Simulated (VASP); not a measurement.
VASP input:

KPOINTS:
```
kpoints
0
G
  7 7 7
0 0 0
```

**INCAR**
```
SYSTEM = As
PREC = Accurate; ENCUT = 300; LREAL = .FALSE.
LASPH = .TRUE.
EDIFF = 1E-6; NELM = 100; ALGO = Normal
LMAXMIX = 4
ISMEAR = -1; SIGMA = 0.1
GGA = PE
ISIF = 2
LWAVE = .FALSE.; LCHARG = .FALSE.
```

File POSCAR:
```
As
1
    1.8774100000     1.0839230000     3.7043370000
   -1.8774100000     1.0839230000     3.7043370000
    0.0000000000    -2.1678460000     3.7043370000
As
2
Direct
  0.2157810000   0.2254570000   0.2270620000
  0.7842190000   0.7745430000   0.7729380000
```

POTCAR, in this order: As (PBE.64 set). Program: vasp_std.

Task: Write an equivalent input for the unnamed code.

Result: One equivalent input (not run):
Unnamed-code input:
```yaml
crystal:
  lattice:
    - [1.8774100, 1.0839230, 3.7043370]
    - [-1.8774100, 1.0839230, 3.7043370]
    - [0.0000000, -2.1678460, 3.7043370]
  atoms:
    - { symbol: As, position: [0.2157810, 0.2254570, 0.2270620] }
    - { symbol: As, position: [0.7842190, 0.7745430, 0.7729380] }
kpoints:
  mp_grid: { grid: [7, 7, 7] }
hamiltonian:
  xc: pbe
  pseudopotentials: { kind: paw }
scf:
  occupations: { method: fermi_dirac, width: 0.1 }
  max_iter: 100
output: { forces: true, stress: true, eigenvalues: true }
```
Limits of the translation: each code has its own PAW files, so the cut-off isn't converted (ENCUT is set for VASP's; basis.ecutwfc is left out, and the unnamed code then takes the one that its files recommend); the unnamed code stops its SCF on the density residual and VASP on the energy change (EDIFF).

The structure comes from a computed database's As entry; how it stands against other phases isn't given here. The cell was not relaxed at this level, atoms are displaced from their ideal sites.
